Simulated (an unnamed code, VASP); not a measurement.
# BNCl2 (Cl-BN-Cl chair monolayer): VASP beside the unnamed code, part 2 of 2

Wanted: the spread between two codes on one cell, functional and k mesh.  The cell is taken from a series of runs on this material, whose earlier steps may have relaxed or scaled it; both programs get it as it stands.

VASP 6.6.1 and the unnamed code.

So far: Starting point; the unnamed code: relaxation, RPBE with D3(BJ).

## 3. VASP: single point, RPBE with D3(BJ)

Level of this step: RPBE with D3(BJ); plane waves and PAW (Cl, N, B) (VASP).

The same cell, functional, mesh and smearing now go to VASP, with its own data sets and cutoff.

Lines of VASP's logs that name or quote its potential files are left out.

Contents of INCAR:

```
SYSTEM = BNCl2
PREC = Accurate
ENCUT = 520
EDIFF = 1E-06
NELM = 120
ISMEAR = -1
SIGMA = 0.05
LREAL = .FALSE.
ALGO = Normal
GGA = RP
IVDW = 12
NBANDS = 17
LORBIT = 11
LWAVE = .FALSE.
LCHARG = .FALSE.
ISIF = 2
LDIPOL = .TRUE.
IDIPOL = 3
DIPOL = 0.5 0.5 0.344
LVHAR = .TRUE.
LASPH = .TRUE.
GGA_COMPAT = .FALSE.
EFERMI = MIDGAP
NELMDL = -8
```

Contents of POSCAR:

```
BNCl2
1.0
    2.5575000000      0.0000000000      0.0000000000
   -1.2787500000      2.2148600000      0.0000000000
    0.0000000000      0.0000000000     32.0133330000
Cl N B
2 1 1
Direct
    0.6666667419      0.3333334838      0.2811328642
    0.3333332581      0.6666665162      0.4094127594
    0.6666667419      0.3333334838      0.3351728481
    0.3333332581      0.6666665162      0.3513119674
```

Contents of KPOINTS:

```
Automatic mesh
0
Gamma
12 12 1
0 0 0
```

Potentials, in the order of the species: Cl, N and B (PBE family, release 64).

The run is started by

```console
$ mpirun -np 1 vasp_std
```

Numbers of over 12 decimals in the logs are rounded to 6 here.

Output:

```text
[banner, memory and clock lines left out]
running    1 mpi-ranks, on    1 nodes
 distrk:  each k-point on    1 cores,    1 groups
 distr:  one band on    1 cores,    1 groups

 POSCAR found type information on POSCAR ClN B
 POSCAR found :  3 types and       4 ions
|                                                                             |
|               ----> ADVICE to this user running VASP <----                  |
|                                                                             |
|     You enforced a specific xc type in the INCAR file but a different       |
|     [... a line on the potential file left out ...]
|     I HOPE YOU KNOW WHAT YOU ARE DOING!                                     |
|                                                                             |

 LDA part: xc-table for (Slater+PW92), standard interpolation
 POSCAR, INCAR and KPOINTS ok, starting setup
 FFT: planning ... GRIDC
 FFT: planning ... GRID_SOFT
 FFT: planning ... GRID
 WAVECAR not read
 entering main loop
       N       E                     dE             d eps       ncg     rms          rms(c)
DAV:   1     0.224887086537E+03    0.22489E+03   -0.85196E+03   646   0.991E+02
DAV:   2     0.108381292435E+02   -0.21405E+03   -0.19924E+03  1032   0.211E+02
DAV:   3    -0.146150396195E+02   -0.25453E+02   -0.25272E+02   818   0.960E+01
DAV:   4    -0.151617064369E+02   -0.54667E+00   -0.54390E+00   896   0.160E+01
DAV:   5    -0.151740785600E+02   -0.12372E-01   -0.12368E-01   938   0.229E+00
DAV:   6    -0.151743993884E+02   -0.32083E-03   -0.32073E-03   947   0.377E-01
DAV:   7    -0.151744112060E+02   -0.11818E-04   -0.11817E-04   969   0.612E-02
DAV:   8    -0.151744118817E+02   -0.67566E-06   -0.67565E-06   940   0.128E-02    0.250E+01
DAV:   9    -0.144740777379E+02    0.70033E+00   -0.52040E+00   875   0.149E+01    0.151E+01
DAV:  10    -0.179317105560E+02   -0.34576E+01   -0.46771E+01  1034   0.326E+01    0.831E+00
DAV:  11    -0.142259588300E+02    0.37058E+01   -0.53783E+01  1059   0.276E+01    0.195E+00
DAV:  12    -0.142518400180E+02   -0.25881E-01   -0.99715E-01   826   0.592E+00    0.165E+00
DAV:  13    -0.142504902019E+02    0.13498E-02   -0.69884E-02   924   0.171E+00    0.960E-01
DAV:  14    -0.142417558619E+02    0.87343E-02   -0.87704E-02   861   0.142E+00    0.647E-01
[...]
DAV:  25    -0.142092360081E+02   -0.77454E-04   -0.21617E-05   833   0.117E-02    0.495E-03
DAV:  26    -0.142092822631E+02   -0.46255E-04   -0.10840E-05   759   0.648E-03    0.370E-03
DAV:  27    -0.142093091408E+02   -0.26878E-04   -0.50912E-06   727   0.414E-03    0.211E-03
DAV:  28    -0.142093210686E+02   -0.11928E-04   -0.16918E-06   726   0.325E-03    0.657E-04
DAV:  29    -0.142093262061E+02   -0.51375E-05   -0.73777E-07   749   0.199E-03    0.966E-04
DAV:  30    -0.142093300798E+02   -0.38737E-05   -0.23675E-07   670   0.111E-03    0.689E-04
DAV:  31    -0.142093316531E+02   -0.15733E-05   -0.10385E-07   661   0.118E-03    0.280E-04
DAV:  32    -0.142093318596E+02   -0.20643E-06   -0.12179E-08   643   0.497E-04
   1 F= -.17403401E+02 E0= -.17399177E+02  d E =-.844919E-02
```

From OUTCAR (step 3):

```text
ion  position               nearest neighbor table
   1  0.667  0.333  0.281-   3 1.73
   2  0.333  0.667  0.409-   4 1.86
   3  0.667  0.333  0.335-   4 1.56   4 1.56   4 1.56   1 1.73
   4  0.333  0.667  0.351-   3 1.56   3 1.56   3 1.56   2 1.86

  LATTYP: Found a hexagonal cell.
 ALAT       =     2.5575000000
 C/A-ratio  =    12.5174322581

 Subroutine GETGRP returns: Found  6 space group operations
 (whereof  6 operations were pure point group operations)

The static configuration has the point symmetry C_3v.

 Found     19 irreducible k-points:

   k-points           NKPTS =     19   k-points in BZ     NKDIM =     19   number of bands    NBANDS=     17

   dimension x,y,z NGX =    20 NGY =   20 NGZ =  240
   dimension x,y,z NGXF=    40 NGYF=   40 NGZF=  480

   ENCUT  =  520.0 eV  38.22 Ry    6.18 a.u.   4.76  4.76 59.52*2*pi/ulx,y,z

   NELECT =      22.0000    total number of electrons

 k-points in reciprocal lattice and weights: Automatic mesh
   0.00000000  0.00000000  0.00000000       0.007
   0.08333333 -0.00000000  0.00000000       0.042
   0.16666667  0.00000000  0.00000000       0.042
   0.25000000 -0.00000000  0.00000000       0.042
   0.33333333  0.00000000  0.00000000       0.042
   0.41666667  0.00000000  0.00000000       0.042
   0.50000000 -0.00000000  0.00000000       0.021
   0.08333333  0.08333333  0.00000000       0.042
   0.16666667  0.08333333  0.00000000       0.083
[...]
0.33333333  0.25000000  0.00000000       0.083
   0.33333333  0.33333333  0.00000000       0.014

 dipolmoment           0.000000      0.000000     -0.012404 electrons x Angstroem

 average (electrostatic) potential at core
       1 -98.5679       2 -97.8540       3 -73.0661       4 -36.4173

 E-fermi :  -0.5635

 k-point     1 :       0.0000    0.0000    0.0000
  band No.  band energies     occupation
    ...
      4     -12.3122      2.00000
      5      -8.3273      2.00000
      6      -5.8612      2.00000
      7      -5.8612      2.00000
      8      -1.7435      2.00000
      9      -0.1532      0.00055
     10      -0.1532      0.00055
     11       0.3115      0.00000
     12       0.3115      0.00000
     13       1.6351      0.00000
    ...

 k-point     2 :       0.0833   -0.0000    0.0000
  band No.  band energies     occupation
    ...
      5      -8.2434      2.00000
      6      -6.5233      2.00000
      7      -6.0877      2.00000
      8      -1.7439      2.00000
      9      -0.9307      1.99871
     10      -0.4809      0.32204
     11      -0.3707      0.04146
     12       0.1088      0.00000
     13       1.8475      0.00000
     14       2.7903      0.00000
    ...

 k-point     3 :       0.1667    0.0000    0.0000
  band No.  band energies     occupation
    ...
      7      -6.6435      2.00000
      8      -3.0966      2.00000
      9      -2.4598      2.00000
     10      -1.0298      1.99982
     11      -0.9119      1.99812
     12      -0.3975      0.06982
     13       2.3254      0.00000
     14       3.3884      0.00000
     15       3.7189      0.00000
     16       4.0810      0.00000
    ...

 Edisp (eV)   -3.19407

  Total      12.72920    12.72920     3.80170     0.00000     0.00000     0.00000
  in kB     112.46541   112.46541    33.58893     0.00000     0.00000     0.00000
  external pressure =       86.17 kB  Pullay stress =        0.00 kB

  energy-cutoff  :      520.00
  volume of cell :      181.34
      direct lattice vectors                 reciprocal lattice vectors
     2.557500000  0.000000000  0.000000000     0.391006843  0.225747903  0.000000000
    -1.278750000  2.214860000  0.000000000     0.000000000  0.451495806  0.000000000
     0.000000000  0.000000000 32.013333000     0.000000000  0.000000000  0.031236985

 POSITION                                       TOTAL-FORCE (eV/Angst)
 -----------------------------------------------------------------------------------
      1.27875      0.73829      9.00000        -0.000000      0.000000     -3.096156
     -0.00000      1.47657     13.10667         0.000000     -0.000000     -0.619439
      1.27875      0.73829     10.73000        -0.000000      0.000000      3.781125
     -0.00000      1.47657     11.24667         0.000000      0.000000     -0.065529
 -----------------------------------------------------------------------------------
    total drift:                               -0.000000     -0.000220     -0.000118

  FREE ENERGIE OF THE ION-ELECTRON SYSTEM (eV)
  ---------------------------------------------------
  free  energy   TOTEN  =       -17.4034012755 eV

  energy  without entropy=      -17.3949520835  energy(sigma->0) =      -17.39917668

 vacuum level on the upper side and lower side of the slab         2.803         3.199

 total charge
# of ion       s       p       d       tot
------------------------------------------
    1        1.657   3.476   0.000   5.134
    2        1.641   3.572   0.000   5.213
    3        1.237   2.663   0.000   3.900
    4        0.671   1.306   0.000   1.977
--------------------------------------------------
tot          5.206  11.017   0.000  16.224

[... 3 further parts left out ...]
```

The PAW data sets were made with PBE, which is usual practice but a small mismatch for other functionals.

## 4. Side by side

Known differences besides the PAW data sets themselves: the unnamed code cuts the interaction across the vacuum, VASP repeats the sheet with a dipole correction; the cutoff is 420 eV in the unnamed code and 520 eV in VASP; the unnamed code makes its cores anew for this functional, VASP keeps those of its PBE data sets. Total energies have different zeros and are not compared.

Forces (eV/Å; atoms numbered as in POSCAR):

| atom | unnamed code x, y, z | VASP x, y, z |
| --- | --- | --- |
| Cl1 | 0.000, 0.000, -3.313 | 0.000, 0.000, -3.096 |
| Cl2 | 0.000, 0.000, -0.547 | 0.000, 0.000, -0.619 |
| N3 | 0.000, 0.000, 3.999 | 0.000, 0.000, 3.781 |
| B4 | 0.000, 0.000, -0.139 | 0.000, 0.000, -0.066 |

The forces differ by 94 meV/Å r.m.s., which is 6.6 % of the r.m.s. force of 1.42 eV/Å (both taken over all components).

## 5. What came out

- r.m.s. force difference (single point, RPBE with D3(BJ)): 6.6 % of the r.m.s. force

The r.m.s. force difference is 6.6 % of the r.m.s. force (single point, RPBE with D3(BJ)), beyond the 3 % picked in this series as the mark of a large difference. No further run finished for the single point, RPBE with D3(BJ) pair, so its cause stays open. 1 further run on this material is not shown. How closely two codes agree says nothing of how well the functional describes the real material.

[Lines on the potential files, build, host, timing and source positions are cut from VASP's logs without a mark.]

[Logs are printed without paths, hosts, clocks, repeated set-up lines and the standing remarks that a program may print on its own settings, such as how far it seeks lower states.]

[Hosts, paths, dates, database ids (printed as entryN), source tags and the programs' standing remarks are cut or masked in the printed files.]
